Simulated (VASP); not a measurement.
# Cd2Hg (Pnnm) in VASP: a series of runs

Runs on Cd2Hg. Level: PBE. Tasks: single point, relaxation of cell and atoms.

Everything below comes from runs of VASP 6.6.1. Logs are shortened: lines on timing, memory, paths and dates and some standing lists are left out, and cuts for length are marked.

### Step 1. The cell of the first run

The structure is orthorhombic, space group Pnnm (No. 58). The conventional cell has a = 5.898 Å, b = 6.078 Å, c = 3.970 Å, α = 90.00°, β = 90.00°, γ = 90.00°. Within 3.4 Å of Cd (site symmetry m) lie 3 Hg at 2.56 to 2.61 Å. Within 3.4 Å of Hg (site symmetry 2/m) lie 6 Cd at 2.56 to 2.61 Å.

### Step 2. Single point, PBE

Contents of INCAR:

```
SYSTEM = Cd2Hg
  PREC = Accurate
  ENCUT = 520
  EDIFF = 1E-6
  ISMEAR = 0
  SIGMA = 0.1
  LREAL = .False.
  LASPH = .True.
  NELM = 100
  ALGO = Normal
  ISIF = 2
  LWAVE = .False.
  LCHARG = .False.
  GGA = PE
  NBANDS = 45
```

Contents of KPOINTS:

```
regular mesh
0
Gamma
  4 4 4
  0 0 0
```

Contents of POSCAR:

```
Cd2Hg
1.0
    5.8983349899      0.0000000000      0.0000000000
    0.0000000000      6.0779317284      0.0000000000
    0.0000000000      0.0000000000      3.9700331663
Cd Hg
4 2
Direct
    0.2250000000      0.8250000000      0.5000000000
    0.7250000000      0.6750000000      0.0000000000
    0.7750000000      0.1750000000      0.5000000000
    0.2750000000      0.3250000000      0.0000000000
    0.5000000000      0.5000000000      0.5000000000
    0.0000000000      0.0000000000      0.0000000000
```

Potentials or basis: VASP PAW PBE potentials, release 64 (Cd, Hg).

Command:

```sh
$ cat potpaw_PBE.64/Cd/POTCAR potpaw_PBE.64/Hg/POTCAR > POTCAR
$ mpirun -np 1 vasp_std > vasp.out
```

OUTCAR:

```text
SYSTEM = Cd2Hg
   PREC = Accurate
   ENCUT = 520
   EDIFF = 1E-6
   ISMEAR = 0
   LREAL = .False.
   LASPH = .True.
   NELM = 100
   ISIF = 2
   GGA = PE

 ion  position               nearest neighbor table
   1  0.225  0.825  0.500-   5 2.56   6 2.61   6 2.61   3 3.40   4 3.64   4 3.64   4 3.64   4 3.64
                             2 3.67   2 3.67   2 3.67   2 3.67
   2  0.725  0.675  0.000-   6 2.56   5 2.61   5 2.61   4 3.40   3 3.64   3 3.64   3 3.64   3 3.64
                             1 3.67   1 3.67   1 3.67   1 3.67
   3  0.775  0.175  0.500-   5 2.56   6 2.61   6 2.61   1 3.40   2 3.64   2 3.64   2 3.64   2 3.64
                             4 3.67   4 3.67   4 3.67   4 3.67
   4  0.275  0.325  0.000-   6 2.56   5 2.61   5 2.61   2 3.40   1 3.64   1 3.64   1 3.64   1 3.64
                             3 3.67   3 3.67   3 3.67   3 3.67
   5  0.500  0.500  0.500-   1 2.56   3 2.56   2 2.61   4 2.61   2 2.61   4 2.61
   6  0.000  0.000  0.000-   2 2.56   4 2.56   3 2.61   1 2.61   1 2.61   3 2.61

  LATTYP: Found a simple orthorhombic cell.
 ALAT       =     3.9700331663
 B/A-ratio  =     1.4857142857
 C/A-ratio  =     1.5309523810

  Lattice vectors:

 A1 = (   0.0000000000,   0.0000000000,   3.9700331663)
 A2 = (   5.8983349899,   0.0000000000,   0.0000000000)
 A3 = (   0.0000000000,   6.0779317284,   0.0000000000)

Analysis of symmetry for initial positions (statically):
=====================================================================
 Subroutine PRICEL returns:
 Original cell was already a primitive cell.

 Routine SETGRP: Setting up the symmetry group for a
 simple orthorhombic supercell.

 Subroutine GETGRP returns: Found  8 space group operations
 (whereof  4 operations were pure point group operations)
 out of a pool of  8 trial point group operations.

The static configuration has the point symmetry C_2h.
 The point group associated with its full space group is D_2h.

Analysis of symmetry for dynamics (positions and initial velocities):
=====================================================================
 Subroutine PRICEL returns:
 Original cell was already a primitive cell.

 Routine SETGRP: Setting up the symmetry group for a
 simple orthorhombic supercell.

 Subroutine GETGRP returns: Found  8 space group operations
 (whereof  4 operations were pure point group operations)
 out of a pool of  8 trial point group operations.

The dynamic configuration has the point symmetry C_2h.
 The point group associated with its full space group is D_2h.

 Subroutine INISYM returns: Found  8 space group operations
 (whereof  4 operations are pure point group operations),
 and found     1 'primitive' translations

----------------------------------------------------------------------------------------

                                     Primitive cell

  volume of cell :     142.3244

  direct lattice vectors                    reciprocal lattice vectors
     5.898334990  0.000000000  0.000000000     0.169539370  0.000000000  0.000000000
     0.000000000  6.077931728  0.000000000     0.000000000  0.164529653  0.000000000
     0.000000000  0.000000000  3.970033166     0.000000000  0.000000000  0.251887064

  length of vectors
     5.898334990  6.077931728  3.970033166     0.169539370  0.164529653  0.251887064

  position of ions in fractional coordinates (direct lattice)
     0.225000000  0.825000000  0.500000000
     0.725000000  0.675000000  0.000000000
     0.775000000  0.175000000  0.500000000
     0.275000000  0.325000000  0.000000000
     0.500000000  0.500000000  0.500000000
     0.000000000  0.000000000  0.000000000

  ion indices of the primitive-cell ions
   primitive index   ion index
                 1           1
                 2           2
                 3           3
                 4           4
                 5           5
                 6           6

----------------------------------------------------------------------------------------

 KPOINTS: regular mesh

Automatic generation of k-mesh.
 Grid dimensions read from file:
 generate k-points for:    4    4    4

 Generating k-lattice:

  Cartesian coordinates                     Fractional coordinates (reciprocal lattice)
     0.042384843  0.000000000  0.000000000     0.250000000  0.000000000  0.000000000
     0.000000000  0.041132413  0.000000000     0.000000000  0.250000000  0.000000000
     0.000000000  0.000000000  0.062971766     0.000000000  0.000000000  0.250000000

  Length of vectors
     0.042384843  0.041132413  0.062971766

  Shift w.r.t. Gamma in fractional coordinates (k-lattice)
     0.000000000  0.000000000  0.000000000

 Subroutine IBZKPT returns following result:
 ===========================================

 Found     27 irreducible k-points:

 Following reciprocal coordinates:
            Coordinates               Weight
  0.000000  0.000000  0.000000      1.000000
  0.250000  0.000000  0.000000      2.000000
  0.500000  0.000000  0.000000      1.000000
  0.000000  0.250000  0.000000      2.000000
  0.250000  0.250000  0.000000      4.000000
  0.500000  0.250000  0.000000      2.000000
[... 16 lines left out ...]
  0.250000  0.250000  0.500000      4.000000
  0.500000  0.250000  0.500000      2.000000
 [... further k-points ...]
   k-points           NKPTS =     27   k-points in BZ     NKDIM =     27   number of bands    NBANDS=     45
   number of dos      NEDOS =    301   number of ions     NIONS =      6
   total plane-waves  NPLWV =  69120
   dimension x,y,z NGX =    48 NGY =   48 NGZ =   30
   dimension x,y,z NGXF=    96 NGYF=   96 NGZF=   60
   ions per type =               4   2
   NGX,Y,Z   is equivalent  to a cutoff of  13.53, 13.13, 12.56 a.u.
   NGXF,Y,Z  is equivalent  to a cutoff of  27.06, 26.26, 25.13 a.u.
 SYSTEM =  Cd2Hg
   PREC   = accura    normal or accurate (medium, high low for compatibility)
   ISTART =      0    job   : 0-new  1-cont  2-samecut
   ICHARG =      2    charge: 1-file 2-atom 10-const
   ISPIN  =      1    spin polarized calculation?
   LNONCOLLINEAR =      F non collinear calculations
   LSORBIT =      F    spin-orbit coupling
   LASPH  =      T    aspherical Exc in radial PAW
   ENCUT  =  520.0 eV  38.22 Ry    6.18 a.u.  10.97 11.30  7.38*2*pi/ulx,y,z
   NELM   =    100;   NELMIN=  2; NELMDL= -5     # of ELM steps
   EDIFF  = 0.1E-05   stopping-criterion for ELM
   LREAL  =      F    real-space projection
   EDIFFG = 0.1E-04   stopping-criterion for IOM
   NSW    =      0    number of steps for IOM
   IBRION =     -1    ionic relax: 0-MD 1-quasi-New 2-CG
   NFREE  =      0    steps in history (QN), initial steepest desc. (CG)
   ISIF   =      2    stress and relaxation
   ISYM   =      2    0-nonsym 1-usesym 2-fastsym
   POTIM  = 0.5000    time-step for ionic-motion
   TEBEG  =    0.0;   TEEND  =   0.0 temperature during run
   PSTRESS=    0.0 pullay stress
   NELECT =      72.0000    total number of electrons
   NUPDOWN=      -1.0000    fix difference up-down
   EMIN   =  10.00;   EMAX   =-10.00  energy-range for DOS
   EFERMI =   0.00;   METHOD = LEGACY
   ISMEAR =     0;   SIGMA  =   0.10  broadening in eV -4-tet -1-fermi 0-gaus
   EFERMI_NEDOS =   21; number of points for ismear=-14 and -15
   IALGO  =     38    algorithm
   IMIX   =      4    mixing-type and parameters
     AMIX     =   0.40;   BMIX     =  1.00
     AMIX_MAG =   1.60;   BMIX_MAG =  1.00
  volume/ion in A,a.u.               =      23.72       160.08
  Fermi-wavevector in a.u.,A,eV,Ry     =   1.304445  2.465044 23.151367  1.701578
  Thomas-Fermi vector in A             =   2.435381
   LORBIT       =      0    0 simple, 1 ext, 2 COOP (PROOUT), +10 PAW based schemes
   GGA     = PE    functional components
   LHFCALC =     F    Hartree Fock is set to
   AEXX    =    0.0000 exact exchange contribution
   IVDW    =     0    specifies the selected vdW correction
   LEPSILON=     F    determine dielectric tensor
   LRPA    =     F    only Hartree local field effects (RPA)
 non-spin polarized calculation
 Gauss-broadening in eV      SIGMA  =   0.10
  energy-cutoff  :      520.00
  volume of cell :      142.32
 maximum number of plane-waves:      3861
 NGX is ok and might be reduce to    48
   NGX = 21   NGY = 23   NGZ = 15

 number of electron      72.0000015 magnetization

 Free energy of the ion-electron system (eV)
  ---------------------------------------------------
  ext. energy  EPLUGINS =         0.00000000
  ---------------------------------------------------
  free energy    TOTEN  =         0.05949430 eV

  energy without entropy =        0.06832960  energy(sigma->0) =        0.06391195

 E-fermi :   2.4584     XC(G=0): -10.4066

 val. band max:        2.4118173004   @ k =   0.2500   0.0000   0.2500
 cond. band min:       2.5263680633   @ k =   0.2500   0.2500   0.5000
 fundamental gap:      0.1145507629
 Fermi energy:         2.4584463169

 k-point     1 :       0.0000    0.0000    0.0000
  band No.  band energies     occupation
      1      -7.8450      2.00000
      2      -7.8406      2.00000
      3      -7.5749      2.00000
      4      -7.5739      2.00000
      5      -7.0917      2.00000
      6      -7.0780      2.00000
[... 37 lines left out ...]
     44      10.1232      0.00000
     45      10.1998      0.00000

 k-point     2 :       0.2500    0.0000    0.0000
  band No.  band energies     occupation
      1      -7.7205      2.00000
      2      -7.6931      2.00000
      3      -7.5310      2.00000
      4      -7.5222      2.00000
      5      -7.0904      2.00000
      6      -7.0687      2.00000
[... 37 lines left out ...]
     44       9.7270      0.00000
     45      10.2852      0.00000

 k-point     3 :       0.5000    0.0000    0.0000
  band No.  band energies     occupation
      1      -7.4635      2.00000
      2      -7.4635      2.00000
      3      -7.3802      2.00000
      4      -7.3802      2.00000
      5      -7.3187      2.00000
      6      -7.3187      2.00000
[... 37 lines left out ...]
     44       9.5429      0.00000
     45      10.4028      0.00000

 k-point     4 :       0.0000    0.2500    0.0000
  band No.  band energies     occupation
      1      -7.7334      2.00000
      2      -7.6807      2.00000
      3      -7.5358      2.00000
      4      -7.5196      2.00000
      5      -7.1585      2.00000
      6      -7.0821      2.00000
[... 901 lines left out ...]
     44       5.9185      0.00000
     45       9.7552      0.00000

 k-point    23 :       0.2500    0.2500    0.5000
  band No.  band energies     occupation
      1      -7.5451      2.00000
      2      -7.4223      2.00000
      3      -7.4193      2.00000
      4      -7.2641      2.00000
      5      -7.1243      2.00000
      6      -6.9651      2.00000
[... 37 lines left out ...]
     44       7.6888      0.00000
     45       7.9547      0.00000

 k-point    24 :       0.5000    0.2500    0.5000
  band No.  band energies     occupation
      1      -7.5062      2.00000
      2      -7.5062      2.00000
      3      -7.3325      2.00000
      4      -7.3325      2.00000
      5      -6.9966      2.00000
      6      -6.9966      2.00000
[... 37 lines left out ...]
     44       8.1214      0.00000
     45       9.7451      0.00000

 [... further k-points ...]

------------------------ aborting loop because EDIFF is reached ----------------------------------------

  FORCE on cell =-STRESS in cart. coord.  units (eV):
  Direction    XX          YY          ZZ          XY          YZ          ZX
  --------------------------------------------------------------------------------------
  -------------------------------------------------------------------------------------
  Total       15.5728690     16.0718873     22.0243626      0.0000000      0.0000000      0.0000000
  in kB      175.3072295    180.9247888    247.9331195      0.0000000      0.0000000      0.0000000
  external PRESSURE =     201.3883793 kB  Pullay stress =       0.0000000 kB

 VOLUME and BASIS-vectors are now :
 -----------------------------------------------------------------------------
  energy-cutoff  :      520.00
  volume of cell :      142.32
      direct lattice vectors                 reciprocal lattice vectors
     5.898334990  0.000000000  0.000000000     0.169539370  0.000000000  0.000000000
     0.000000000  6.077931728  0.000000000     0.000000000  0.164529653  0.000000000
     0.000000000  0.000000000  3.970033166     0.000000000  0.000000000  0.251887064

 POSITION                                       TOTAL-FORCE (eV/Angst)
 -----------------------------------------------------------------------------------
      1.32713      5.01429      1.98502         0.379340      0.115637      0.000000
      4.27629      4.10260      0.00000         0.379340     -0.115637      0.000000
      4.57121      1.06364      1.98502        -0.379340     -0.115637      0.000000
      1.62204      1.97533      0.00000        -0.379340      0.115637     -0.000000
      2.94917      3.03897      1.98502         0.000000     -0.000000      0.000000
      0.00000      0.00000      0.00000         0.000000     -0.000000      0.000000
 -----------------------------------------------------------------------------------
    total drift:                               -0.000000      0.000000      0.000000

  FREE ENERGIE OF THE ION-ELECTRON SYSTEM (eV)
  ---------------------------------------------------
  free  energy   TOTEN  =         0.0594943032 eV

  energy  without entropy=        0.0683295978  energy(sigma->0) =        0.06391195
```

Run time: 82 s. Hardware: 1 thread of Intel Xeon Platinum 8488C (Sapphire Rapids), shared host; peak memory 0.32 GiB.

What came out:

```yaml
Free_energy: 0.0595 eV
Pressure: 20.1 GPa
Largest_force: 0.397 eV/Å
Band_gap_on_the_k_mesh: zero (band 36 reaches 4.93 eV, above the bottom of band 37 at 1.00 eV)
```

Forces in eV/Å, atoms in the order of the input:
```
Cd   0.379  0.116  0.000
Cd   0.379 -0.116  0.000
Cd  -0.379 -0.116  0.000
Cd  -0.379  0.116  0.000
Hg   0.000  0.000  0.000
Hg   0.000  0.000  0.000
```

Stress tensor (GPa, compression positive):
```
17.53  0.00  0.00
 0.00 18.09  0.00
 0.00  0.00 24.79
```

Caveat: the k points lie up to 0.40 Å⁻¹ apart; spin-orbit coupling is left out, which moves the levels of the heavy elements.

### Step 3. Relaxation of cell and atoms, PBE

Contents of INCAR:

```
PREC = Accurate
ENCUT = 600
EDIFF = 1E-7
ISMEAR = 0
SIGMA = 0.1
LREAL = F
LASPH = T
NELM = 100
ALGO = Normal
ISIF = 3
LWAVE = F
LCHARG = F
GGA = PE
IBRION = 2
NSW = 90
EDIFFG = -0.04
```

Contents of KPOINTS:

```
regular mesh
0
Gamma
  4 4 4
```

POSCAR is that of step 2.

Potentials or basis: VASP PAW PBE potentials, release 64 (Cd, Hg).

Command:

```sh
$ cat potpaw_PBE.64/Cd/POTCAR potpaw_PBE.64/Hg/POTCAR > POTCAR
$ mpirun -np 1 vasp_std > vasp.out
```

Wall time 74 min (1 thread of Intel Xeon Platinum 8488C (Sapphire Rapids), shared host); peak memory 0.38 GiB.

Results (log left out):

```yaml
Free_energy: -3.1853 eV
Relaxed_volume: 27.06 Å³/atom
Relaxed_cell: a = 7.564 Å, b = 4.610 Å, c = 4.656 Å, α = 90.00°, β = 90.00°, γ = 90.00°
Space_group_after_relaxing_to_0.05_Å: Immm (No. 71)
Energy_gained_by_relaxing: 540.9 meV/atom
Ionic_steps: 66
Pressure_after_relaxing: -0.1 GPa
Largest_force_after_relaxing: 0.039 eV/Å
Band_gap_on_the_k_mesh: zero (band 36 reaches 2.81 eV, above the bottom of band 37 at 0.26 eV)
```

Forces in eV/Å, atoms in the order of the input:
```
Cd   0.037 -0.011  0.000
Cd   0.037  0.011  0.000
Cd  -0.037  0.011  0.000
Cd  -0.037 -0.011  0.000
Hg   0.000  0.000  0.000
Hg   0.000  0.000  0.000
```

Stress tensor (GPa, compression positive):
```
-0.13  0.00  0.00
 0.00 -0.07  0.00
 0.00  0.00  0.04
```

The path:
```
step  energy change (eV)  largest force (eV/Å)  pressure (GPa)  volume (Å³)
   1              0.0000                0.3960           20.09       142.32
   3             -2.3626                0.1891            0.25       192.45
   5             -2.3649                0.1889           -0.03       194.72
   7             -2.4127                0.1891           -0.10       193.90
   9             -2.4912                0.0940           -0.38       188.32
  11             -2.5092                0.0740            0.06       186.76
  13             -2.5129                0.0718            0.01       187.50
  15             -2.5179                0.0792            0.00       188.71
  17             -2.5269                0.1234           -0.17       190.04
  19             -2.5289                0.1525           -0.21       190.33
  21             -2.5411                0.1854           -0.12       189.53
  23             -2.5863                0.2928            0.05       186.15
  25             -2.6096                0.3483            0.03       184.47
  27             -2.6294                0.3747            0.06       182.65
  29             -2.6365                0.3652            0.06       182.11
  31             -2.6642                0.2657           -0.05       182.49
  33             -2.6875                0.1096           -0.10       183.25
  35             -2.7328                0.0939            0.03       182.20
  37             -2.7656                0.1008            0.23       179.89
  39             -2.7741                0.0575           -0.30       183.11
  41             -2.7998                0.1727            0.09       179.07
  43             -2.8011                0.2300            0.25       177.51
  45             -2.8143                0.2523            0.20       176.74
  47             -2.8772                0.3489           -0.19       172.91
  49             -3.0089                0.3557           -0.49       165.23
  51             -3.1414                0.0847            0.01       160.86
  53             -3.1727                0.0597           -0.35       161.15
  55             -3.1947                0.1420           -0.54       161.32
  57             -3.2037                0.1263            0.20       158.41
  59             -3.2135                0.0175            0.23       158.84
  61             -3.2219                0.0163           -0.30       162.09
  63             -3.2377                0.0748            0.15       161.43
  65             -3.2419                0.0738           -0.01       162.31
  66             -3.2453                0.0385           -0.05       162.36
```

Final structure:
```xyz
6
Lattice="7.5636 0.0000 0.0000 0.0000 4.6103 0.0000 0.0000 0.0000 4.6561" Properties=species:S:1:pos:R:3 pbc="T T T"
Cd    1.8532    0.0098    2.3280
Cd    5.6350    2.2954    0.0000
Cd    5.7103    4.6005    2.3280
Cd    1.9285    2.3149    0.0000
Hg    3.7818    2.3052    2.3280
Hg    0.0000    0.0000    0.0000
```

Levels at points of the mesh, in eV from the Fermi level:
| k point | band 32 | band 33 | band 34 | band 35 | band 36 | band 37 | band 38 | band 39 | band 40 | band 41 |
| --- | --- | --- | --- | --- | --- | --- | --- | --- | --- | --- |
| (0.00, 0.00, 0.00) | -5.00 | -4.84 | -0.14 | 0.00 | 1.18 | 2.41 | 2.63 | 2.67 | 3.22 | 3.28 |
| (0.50, 0.00, 0.00) | -6.94 | -1.42 | -1.42 | 0.91 | 0.91 | 1.05 | 1.05 | 1.56 | 1.56 | 3.76 |
| (0.00, 0.50, 0.00) | -5.89 | -2.60 | -2.60 | -2.07 | -2.07 | 2.13 | 2.13 | 3.27 | 3.27 | 5.00 |
| (0.50, 0.50, 0.00) | -5.39 | -4.31 | -4.31 | 1.11 | 1.11 | 1.27 | 1.27 | 2.28 | 2.28 | 4.40 |
| (0.00, 0.00, 0.50) | -5.93 | -2.66 | -2.66 | -2.21 | -2.21 | 2.29 | 2.29 | 3.48 | 3.48 | 5.03 |
| (0.50, 0.00, 0.50) | -5.40 | -4.42 | -4.42 | 1.06 | 1.06 | 1.13 | 1.13 | 2.47 | 2.47 | 4.41 |
| (0.00, 0.50, 0.50) | -4.40 | -3.55 | -3.55 | -0.99 | -0.99 | -0.50 | -0.50 | -0.16 | -0.16 | 2.20 |
| (0.50, 0.50, 0.50) | -4.37 | -2.78 | -2.78 | -2.62 | -2.62 | -1.37 | -1.37 | 3.38 | 3.38 | 3.48 |

Caveat: the k points lie up to 0.34 Å⁻¹ apart in the final cell; spin-orbit coupling is left out, which moves the levels of the heavy elements.
